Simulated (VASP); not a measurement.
# EuN (Fm-3m) in VASP: further runs, part 2 of 2

VASP 6.6.1. The steps go on from the part before.

### 3 Single point, PBE, collinear spin, twin_end start

The input, INCAR:

```
ALGO = Normal ; EDIFF = 1E-7
ENCUT = 520 ; GGA = PE
ISIF = 2 ; ISMEAR = 0
ISPIN = 2 ; LASPH = T
LCHARG = F ; LMAXMIX = 6
LORBIT = 11 ; LREAL = F
LWAVE = F ; MAGMOM = 6.76 -0.43
NBANDS = 22 ; NELM = 150
PREC = Accurate ; SIGMA = 0.05
```

The input, KPOINTS:

```
k-points
0
Gamma
  7 7 7
```

The input, POSCAR:

```
EuN
1.0
    0.0000000000      2.5069990500      2.5069990500
    2.5069990500      0.0000000000      2.5069990500
    2.5069990500      2.5069990500      0.0000000000
Eu N
1 1
Direct
    0.5000000000      0.5000000000      0.5000000000
    0.0000000000      0.0000000000      0.0000000000
```

Potentials or basis: VASP PAW PBE potentials, release 64 (Eu, N).

Run with:

```
> cat potpaw_PBE.64/Eu/POTCAR potpaw_PBE.64/N/POTCAR > POTCAR
> mpirun -np 1 vasp_std > vasp.out
```

OUTCAR:

```text
EDIFF = 1E-7
   ENCUT = 520
   GGA = PE
   ISIF = 2
   ISMEAR = 0
   ISPIN = 2
   LASPH = T
   LORBIT = 11
   LREAL = F
   NELM = 150
   PREC = Accurate

 ion  position               nearest neighbor table
   1  0.500  0.500  0.500-   2 2.51   2 2.51   2 2.51   2 2.51   2 2.51   2 2.51
   2  0.000  0.000  0.000-   1 2.51   1 2.51   1 2.51   1 2.51   1 2.51   1 2.51

  LATTYP: Found a face centered cubic cell.
 ALAT       =     5.0139981000

  Lattice vectors:

 A1 = (   0.0000000000,   2.5069990500,   2.5069990500)
 A2 = (   2.5069990500,   0.0000000000,   2.5069990500)
 A3 = (   2.5069990500,   2.5069990500,   0.0000000000)

Analysis of symmetry for initial positions (statically):
=====================================================================
 Subroutine PRICEL returns:
 Original cell was already a primitive cell.

 Routine SETGRP: Setting up the symmetry group for a
 face centered cubic supercell.

 Subroutine GETGRP returns: Found 48 space group operations
 (whereof 48 operations were pure point group operations)
 out of a pool of 48 trial point group operations.

The static configuration has the point symmetry O_h .

Analysis of symmetry for dynamics (positions and initial velocities):
=====================================================================
 Subroutine PRICEL returns:
 Original cell was already a primitive cell.

 Routine SETGRP: Setting up the symmetry group for a
 face centered cubic supercell.

 Subroutine GETGRP returns: Found 48 space group operations
 (whereof 48 operations were pure point group operations)
 out of a pool of 48 trial point group operations.

The dynamic configuration has the point symmetry O_h .

Analysis of structural, dynamic, and magnetic symmetry:
=====================================================================
 Subroutine PRICEL returns:
 Original cell was already a primitive cell.

 Routine SETGRP: Setting up the symmetry group for a
[... 145 lines left out ...]
  ---------------------------------------------------
  free energy    TOTEN  =       -21.76986939 eV

  energy without entropy =      -21.76630531  energy(sigma->0) =      -21.76808735

 E-fermi :   3.4265     XC(G=0): -11.4648

 val. band max:        3.4038770850   @ k =  -0.2857   0.4286   0.1429
 cond. band min:       3.4296730912   @ k =  -0.2857   0.1429   0.0000
 fundamental gap:      0.0257960062
 Fermi energy:         3.4265184884

 spin component 1

 k-point     1 :       0.0000    0.0000    0.0000
  band No.  band energies     occupation
      1     -37.0991      1.00000
      2     -15.1806      1.00000
      3     -15.1806      1.00000
      4     -15.1806      1.00000
      5      -8.9423      1.00000
      6       2.1488      1.00000
[... 489 lines left out ...]
     21      15.6918      0.00000
     22      17.1219      0.00000
 Fermi energy:         3.4265184884

 spin component 2

 k-point     1 :       0.0000    0.0000    0.0000
  band No.  band energies     occupation
      1     -34.2912      1.00000
      2     -13.0991      1.00000
      3     -13.0991      1.00000
      4     -13.0991      1.00000
      5      -9.3355      1.00000
      6       2.8973      1.00000
[... 489 lines left out ...]
     21      16.3646      0.00000
     22      18.1613      0.00000

------------------------ aborting loop because EDIFF is reached ----------------------------------------

  FORCE on cell =-STRESS in cart. coord.  units (eV):
  Direction    XX          YY          ZZ          XY          YZ          ZX
  --------------------------------------------------------------------------------------
  -------------------------------------------------------------------------------------
  Total        0.4219706      0.4219706      0.4219706      0.0000000      0.0000000      0.0000000
  in kB       21.4536046     21.4536046     21.4536046      0.0000000      0.0000000      0.0000000
  external PRESSURE =      21.4536046 kB  Pullay stress =       0.0000000 kB

 VOLUME and BASIS-vectors are now :
 -----------------------------------------------------------------------------
  energy-cutoff  :      520.00
  volume of cell :       31.51
      direct lattice vectors                 reciprocal lattice vectors
     0.000000000  2.506999050  2.506999050    -0.199441639  0.199441639  0.199441639
     2.506999050  0.000000000  2.506999050     0.199441639 -0.199441639  0.199441639
     2.506999050  2.506999050  0.000000000     0.199441639  0.199441639 -0.199441639

 POSITION                                       TOTAL-FORCE (eV/Angst)
 -----------------------------------------------------------------------------------
      2.50700      2.50700      2.50700         0.000000      0.000000      0.000000
      0.00000      0.00000      0.00000        -0.000000     -0.000000     -0.000000
 -----------------------------------------------------------------------------------
    total drift:                                0.000000      0.000000      0.000000

  FREE ENERGIE OF THE ION-ELECTRON SYSTEM (eV)
  ---------------------------------------------------
  free  energy   TOTEN  =       -21.7698693870 eV

  energy  without entropy=      -21.7663053077  energy(sigma->0) =      -21.76808735

 total charge

# of ion       s       p       d       f       tot
--------------------------------------------------
    1        2.052   5.768   0.564   6.293  14.677
    2        1.262   2.354   0.000   0.000   3.616
--------------------------------------------------
tot          3.313   8.122   0.564   6.293  18.293

 magnetization (x)

# of ion       s       p       d       f       tot
--------------------------------------------------
    1       -0.009  -0.105   0.096   6.164   6.146
    2       -0.015  -0.303   0.000   0.000  -0.318
--------------------------------------------------
tot         -0.025  -0.408   0.096   6.164   5.827
```

OSZICAR:

```text
N       E                     dE             d eps       ncg     rms          rms(c)
DAV:   1     0.114659889190E+03    0.11466E+03   -0.77822E+03  2458   0.430E+03
DAV:   2    -0.634432778213E+01   -0.12100E+03   -0.10497E+03  2384   0.367E+02
DAV:   3    -0.208033113535E+02   -0.14459E+02   -0.14041E+02  2680   0.101E+02
[... 18 lines left out ...]
DAV:  22    -0.217698678574E+02   -0.83763E-04   -0.14907E-04  2490   0.306E-01    0.117E-01
DAV:  23    -0.217698689230E+02   -0.10656E-05   -0.21947E-05  3092   0.848E-02    0.200E-02
DAV:  24    -0.217698691517E+02   -0.22864E-06   -0.23438E-06  2940   0.265E-02    0.552E-02
DAV:  25    -0.217698692894E+02   -0.13769E-06   -0.57843E-07  2322   0.158E-02    0.168E-02
DAV:  26    -0.217698694021E+02   -0.11276E-06   -0.97377E-08  1208   0.747E-03    0.656E-03
DAV:  27    -0.217698693870E+02    0.15126E-07   -0.80452E-08  1402   0.313E-03
   1 F= -.21769869E+02 E0= -.21768087E+02  d E =-.356408E-02  mag=     6.0000
```

stdout:

```text
POSCAR found type information on POSCAR EuN
 POSCAR found :  2 types and       2 ions
 scaLAPACK will be used
 LDA part: xc-table for (Slater+PW92), standard interpolation
 POSCAR, INCAR and KPOINTS ok, starting setup
 FFT: planning ... GRIDC
 FFT: planning ... GRID_SOFT
 FFT: planning ... GRID
 WAVECAR not read
 entering main loop
```

It took 36 s on 1 thread of Intel Xeon 6975P-C (Granite Rapids), shared host; peak memory 0.2 GiB.

Results:

```
Free energy                                           : -21.7699 eV
Pressure                                              : 2.1 GPa
Band gap on the k mesh                                : none (metal or under the smearing width)
Net moment                                            : 6.00 μB per cell
Site moments                                          : Eu +6.15; N -0.32 μB
Valence electrons inside the program's atomic spheres : Eu 14.68; N 3.62
```

Levels at points of the mesh, in eV from the Fermi level:
Spin up:
```tsv
k point	band 11	band 12	band 13	band 14	band 15	band 16
(0.00, 0.00, 0.00)	-0.28	-0.28	1.44	1.44	1.44	3.31
```
Spin down:
```tsv
k point	band 6	band 7	band 8	band 9	band 10	band 11
(0.00, 0.00, 0.00)	-0.53	-0.53	-0.53	3.78	4.15	4.15
```

Caveat: spin-orbit coupling is left out, which moves the levels of the heavy elements; a cell with one magnetic atom can't hold antiferromagnetic order, which such compounds often take; without U or exact exchange the f levels are misplaced, which can shift volumes. With open d or f shells a metallic result of PBE can be an artefact of self-interaction; +U or a hybrid may open a gap.
